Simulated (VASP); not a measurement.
Here is the system:

```yaml
crystal:
  lattice:
    - [0.00000, 2.16121, 2.12345]
    - [2.16172, 0.00000, 2.12345]
    - [2.16172, 2.16121, 0.00000]
  atoms:
    - { symbol: Be, position: [0.25000, 0.25000, 0.25000] }
    - { symbol: Be, position: [0.75000, 0.75000, 0.75000] }
    - { symbol: C, position: [0.99516, 0.00484, 0.00484] }
```

All values below come from PBE GGA, VASP's PBE PAW potentials (set 64) (plane waves; VASP 6.6.1). Run with 520 eV cut-off, 8×8×8 Γ-centred mesh, Gaussian smearing of 0.050 eV, potentials Be C.

Q: Estimate the energy per atom (σ→0), pressure.

A: 
```
Quantity                       Result
---------------------  --------------
energy per atom (σ→0)  -5.813 eV/atom
pressure                     5.01 GPa
```

The compound is Be2C in the antifluorite structure. The cell was not relaxed at this level, atoms are displaced from their ideal sites.
